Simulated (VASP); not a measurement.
Band gaps of NaBr (rock salt) from VASP (PAW), without and with spin-orbit coupling. Semilocal levels are at their own relaxed cell, hybrids and mBJ at PBE's; 0.00 means no gap at that level.

The cell of the LDA run:

NaBr is taken in the cubic space group Fm-3m (No. 225), the rock salt structure, Pearson symbol cF8. Cell: a = 5.7784 Å, b = 5.7784 Å, c = 5.7784 Å, α = 90.00°, β = 90.00°, γ = 90.00°. Na on 4a is coordinated by 6 Br at 2.889 Å (octahedral). Br on 4b is surrounded by 6 Na at 2.889 Å (octahedral). (Neighbours: up to the widest gap in distance over summed covalent radii, below 1.35, at either atom; cation-cation and far metal-metal contacts left out.)
(The calculation used a cell of 2 atoms; values per cell refer to that cell.)

```csv
level,gap without SOC (eV),gap with SOC (eV),shift (eV)
LDA,4.10,[?],[?]
PBE,4.09,[?],[?]
PBEsol,4.07,3.90,-0.17
r2SCAN,5.03,4.86,-0.17
```

### Question
Complete the blanks.

### Answer

- PBE, gap with SOC (eV): 3.92
- PBE, shift (eV): -0.17
- LDA, gap with SOC (eV): 3.93
- LDA, shift (eV): -0.17

Only levels that ran to the end are used. Left out are those held back, those with too coarse a band path, GW runs whose mesh misses a band edge, hybrids' fits of cells that aren't cubic and levels without matching references; a question may draw on a part of the rest.

The compound is NaBr in the rock salt structure.
